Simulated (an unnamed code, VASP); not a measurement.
# AsW2S2N2 (W2NS2 MXene under honeycomb AsN, AC) in two plane-wave programs

Aim: how closely do two programs agree when they are given the same cell, functional and k mesh? The cell is taken from a series of runs on this material, whose earlier steps may have relaxed, scaled, displaced or heated it; both programs get it as it stands.

Method: plane waves, with VASP 6.6.1 beside it; RPBE with D3(BJ), in the unnamed code.

## (1) The starting structure

The cell holds 7 atoms: 2 S, 2 W, 2 N and 1 As. Cell: a = 2.865 Å, b = 2.865 Å, c = 27.798 Å, α = 90.0°, β = 90.0°, γ = 120.0°. Vacuum lies along c.

As a file:

```
S W N As
1.0
     2.86516    0.00000    0.00000
    -1.43258    2.48130    0.00000
     0.00000    0.00000   27.79793
S W N As
2 2 2 1
Cartesian
  0.0000 1.6542 9.0000
  1.4326 0.8271 15.1579
  1.4326 0.8271 10.6974
  0.0000 1.6542 13.4634
  0.0000 0.0000 12.0817
  0.0000 1.6542 17.8169
  0.0000 0.0000 18.7979
```

## (2) VASP: single point, RPBE with D3(BJ)

A single point takes one fixed geometry, so differences don't come from the geometry; what else differs is listed under the comparison.

Lines of VASP's logs that name or quote its potential files are left out.

Contents of INCAR:

```
SYSTEM = AsW2S2N2
PREC = Accurate
ENCUT = 520
EDIFF = 1E-06
NELM = 120
ISMEAR = -1
SIGMA = 0.05
LREAL = .FALSE.
ALGO = Normal
GGA = RP
IVDW = 12
NBANDS = 26
LASPH = .TRUE.
LORBIT = 11
LWAVE = .FALSE.
LCHARG = .FALSE.
ISIF = 2
LDIPOL = .TRUE.
IDIPOL = 3
DIPOL = 0.5 0.5 0.497
LVHAR = .TRUE.
GGA_COMPAT = .FALSE.
NELMDL = -8
KPAR = 2
```

Contents of POSCAR:

```
AsW2S2N2
1.0
    2.8651613582      0.0000000000      0.0000000000
   -1.4325806791      2.4813025221      0.0000000000
    0.0000000000      0.0000000000     27.7979293560
S W N As
2 2 2 1
Direct
    0.3333333333      0.6666666667      0.3237651224
    0.6666666667      0.3333333333      0.5452900090
    0.6666666667      0.3333333333      0.3848287799
    0.3333333333      0.6666666667      0.4843299619
    0.0000000000      0.0000000000      0.4346259826
    0.3333333333      0.6666666667      0.6409446248
    0.0000000000      0.0000000000      0.6762348776
```

Contents of KPOINTS:

```
Automatic mesh
0
Gamma
18 18 1
0 0 0
```

The projector-augmented-wave data sets are S, W, N and As (PBE family, release 64).

Launch:

```bash
mpirun -np 2 vasp_std
```

Numbers of over 12 decimals in the logs are rounded to 6 here.

The program printed:

```text
[banner, memory and clock lines left out]
running    2 mpi-ranks, on    1 nodes
 distrk:  each k-point on    1 cores,    2 groups
 distr:  one band on    1 cores,    1 groups

 POSCAR found type information on POSCAR S W N As
 POSCAR found :  4 types and       7 ions
|                                                                             |
|               ----> ADVICE to this user running VASP <----                  |
|                                                                             |
|     You enforced a specific xc type in the INCAR file but a different       |
|     [... a line on the potential file left out ...]
|     I HOPE YOU KNOW WHAT YOU ARE DOING!                                     |
|                                                                             |

 LDA part: xc-table for (Slater+PW92), standard interpolation
 POSCAR, INCAR and KPOINTS ok, starting setup
 FFT: planning ... GRIDC
 FFT: planning ... GRID_SOFT
 FFT: planning ... GRID
 WAVECAR not read
 entering main loop
       N       E                     dE             d eps       ncg     rms          rms(c)
DAV:   1     0.298914218683E+03    0.29891E+03   -0.16230E+04  1924   0.122E+03
DAV:   2    -0.224553772501E+02   -0.32137E+03   -0.31099E+03  2756   0.287E+02
DAV:   3    -0.558724524116E+02   -0.33417E+02   -0.32998E+02  2390   0.975E+01
DAV:   4    -0.570158660840E+02   -0.11434E+01   -0.11373E+01  2792   0.195E+01
DAV:   5    -0.570455669450E+02   -0.29701E-01   -0.29655E-01  2632   0.299E+00
DAV:   6    -0.570469009679E+02   -0.13340E-02   -0.13335E-02  2968   0.595E-01
DAV:   7    -0.570469387506E+02   -0.37783E-04   -0.37776E-04  2680   0.888E-02
DAV:   8    -0.570469401280E+02   -0.13774E-05   -0.13772E-05  2504   0.164E-02    0.475E+01
DAV:   9    -0.518251472989E+02    0.52218E+01   -0.33250E+01  2512   0.307E+01    0.215E+01
DAV:  10    -0.517872633432E+02    0.37884E-01   -0.99321E+00  2508   0.174E+01    0.112E+01
DAV:  11    -0.545391120926E+02   -0.27518E+01   -0.31227E+01  3198   0.208E+01    0.706E+00
DAV:  12    -0.517374546736E+02    0.28017E+01   -0.62809E+01  3136   0.222E+01    0.276E+00
DAV:  13    -0.514329106494E+02    0.30454E+00   -0.38879E+00  2676   0.706E+00    0.110E+00
DAV:  14    -0.514183783889E+02    0.14532E-01   -0.17717E-01  2590   0.237E+00    0.811E-01
[...]
DAV:  27    -0.513706226509E+02   -0.47840E-04   -0.10958E-05  2322   0.174E-02    0.113E-02
DAV:  28    -0.513706389923E+02   -0.16341E-04   -0.37832E-06  2206   0.874E-03    0.102E-02
DAV:  29    -0.513706436969E+02   -0.47046E-05   -0.45448E-06  2092   0.151E-02    0.462E-03
DAV:  30    -0.513706458047E+02   -0.21078E-05   -0.72998E-07  1466   0.499E-03    0.419E-03
DAV:  31    -0.513706476595E+02   -0.18548E-05   -0.12731E-07  1280   0.210E-03    0.302E-03
DAV:  32    -0.513706517734E+02   -0.41138E-05   -0.33629E-07  1462   0.247E-03    0.955E-04
DAV:  33    -0.513706530024E+02   -0.12290E-05   -0.10469E-07  1332   0.168E-03    0.137E-03
DAV:  34    -0.513706532112E+02   -0.20875E-06   -0.18174E-08  1190   0.791E-04
   1 F= -.66176244E+02 E0= -.66166402E+02  d E =-.196841E-01
```

From OUTCAR (step 2):

```text
ion  position               nearest neighbor table
   1  0.333  0.667  0.324-   3 2.37   3 2.37   3 2.37
   2  0.667  0.333  0.545-   4 2.37   4 2.37   4 2.37
   3  0.667  0.333  0.385-   5 2.16   5 2.16   5 2.16   1 2.37   1 2.37   1 2.37   4 3.22   4 3.22
                             4 3.22
   4  0.333  0.667  0.484-   5 2.16   5 2.16   5 2.16   2 2.37   2 2.37   2 2.37   3 3.22   3 3.22
                             3 3.22
   5  0.000  0.000  0.435-   4 2.16   4 2.16   4 2.16   3 2.16   3 2.16   3 2.16
   6  0.333  0.667  0.641-   7 1.92   7 1.92   7 1.92
   7  0.000  0.000  0.676-   6 1.92   6 1.92   6 1.92

  LATTYP: Found a hexagonal cell.
 ALAT       =     2.8651613582
 C/A-ratio  =     9.7020467194

 Subroutine GETGRP returns: Found  6 space group operations
 (whereof  6 operations were pure point group operations)

The static configuration has the point symmetry C_3v.

 Found     37 irreducible k-points:

   k-points           NKPTS =     37   k-points in BZ     NKDIM =     37   number of bands    NBANDS=     26

   dimension x,y,z NGX =    24 NGY =   24 NGZ =  210
   dimension x,y,z NGXF=    48 NGYF=   48 NGZF=  420

   ENCUT  =  520.0 eV  38.22 Ry    6.18 a.u.   5.33  5.33 51.69*2*pi/ulx,y,z

   NELECT =      39.0000    total number of electrons

 k-points in reciprocal lattice and weights: Automatic mesh
   0.00000000  0.00000000  0.00000000       0.003
   0.05555556 -0.00000000  0.00000000       0.019
   0.11111111 -0.00000000  0.00000000       0.019
   0.16666667 -0.00000000  0.00000000       0.019
   0.22222222 -0.00000000  0.00000000       0.019
   0.27777778 -0.00000000  0.00000000       0.019
   0.33333333 -0.00000000  0.00000000       0.019
   0.38888889 -0.00000000  0.00000000       0.019
   0.44444444 -0.00000000  0.00000000       0.019
[...]
0.33333333  0.27777778  0.00000000       0.037
   0.33333333  0.33333333  0.00000000       0.006

 dipolmoment           0.000000      0.000000     -0.037859 electrons x Angstroem

 average (electrostatic) potential at core
       1 -90.8409       2 -90.8023       3 -44.8513       4 -44.8302       5 -68.8763
       6 -68.7462       7 -55.2028

 E-fermi :   1.7035

 k-point     1 :       0.0000    0.0000    0.0000
  band No.  band energies     occupation
    ...
     17       0.9362      2.00000
     18       1.1986      1.99992
     19       1.1986      1.99992
     20       1.3054      1.99930
     21       1.3054      1.99930
     22       2.1813      0.00014
     23       2.1813      0.00014
     24       3.1218      0.00000
     25       4.7404      0.00000
     26       4.7404      0.00000

 k-point     2 :       0.0556   -0.0000    0.0000
  band No.  band energies     occupation
    ...
     15      -0.8990      2.00000
     16      -0.2389      2.00000
     17       0.5281      2.00000
     18       0.6659      2.00000
     19       1.0701      1.99999
     20       1.8009      0.24930
     21       1.8694      0.06989
     22       1.9396      0.01763
     23       2.1138      0.00055
     24       3.3542      0.00000
    ...

 k-point     3 :       0.1111   -0.0000    0.0000
  band No.  band energies     occupation
    ...
     16      -0.4399      2.00000
     17      -0.0671      2.00000
     18       0.2038      2.00000
     19       1.0640      1.99999
     20       1.5151      1.95485
     21       1.8845      0.05208
     22       2.2790      0.00002
     23       2.5273      0.00000
     24       3.8265      0.00000
     25       4.3267      0.00000
    ...

 Edisp (eV)  -14.80559

  Total       0.00321     0.00321    -0.25304    -0.00000     0.00000    -0.00000
  in kB       0.02606     0.02606    -2.05148    -0.00000     0.00000    -0.00000
  external pressure =       -0.67 kB  Pullay stress =        0.00 kB

  energy-cutoff  :      520.00
  volume of cell :      197.62
      direct lattice vectors                 reciprocal lattice vectors
     2.865161358  0.000000000  0.000000000     0.349020483  0.201507070  0.000000000
    -1.432580679  2.481302522  0.000000000     0.000000000  0.403014139  0.000000000
     0.000000000  0.000000000 27.797929356     0.000000000  0.000000000  0.035973902

 POSITION                                       TOTAL-FORCE (eV/Angst)
 -----------------------------------------------------------------------------------
     -0.00000      1.65420      9.00000         0.000000      0.000000      0.065138
      1.43258      0.82710     15.15793        -0.000000      0.000000     -0.053260
      1.43258      0.82710     10.69744         0.000000      0.000000     -0.031877
     -0.00000      1.65420     13.46337        -0.000000      0.000000      0.028797
      0.00000      0.00000     12.08170         0.000000      0.000000     -0.002340
     -0.00000      1.65420     17.81693         0.000000     -0.000000     -0.152263
      0.00000      0.00000     18.79793        -0.000000      0.000000      0.145804
 -----------------------------------------------------------------------------------
    total drift:                                0.000000     -0.000000     -0.000304

  FREE ENERGIE OF THE ION-ELECTRON SYSTEM (eV)
  ---------------------------------------------------
  free  energy   TOTEN  =       -66.1762444518 eV

  energy  without entropy=      -66.1565603749  energy(sigma->0) =      -66.16640241

 vacuum level on the upper side and lower side of the slab         5.380         6.342

 total charge
# of ion       s       p       d       tot
------------------------------------------
    1        1.377   2.371   0.000   3.748
    2        1.384   2.365   0.000   3.748
    3        0.601   0.782   4.466   5.849
    4        0.604   0.787   4.469   5.859
    5        1.242   2.553   0.000   3.795
    6        1.311   2.382   0.000   3.692
    7        1.256   1.391   0.149   2.797
--------------------------------------------------
tot          7.774  12.630   9.084  29.489

[... 3 further parts left out ...]
```

(Continued in part 2 of 2.)

[Lines on the potential files, build, host, timing and source positions are cut from VASP's logs without a mark.]

[Logs are printed without paths, hosts, clocks, repeated set-up lines and the standing remarks that a program may print on its own settings, such as how far it seeks lower states.]

[Hosts, paths, dates, database ids (printed as entryN), source tags and the programs' standing remarks are cut or masked in the printed files.]

[VASP runs that did not converge can be left out without a line of their own.]
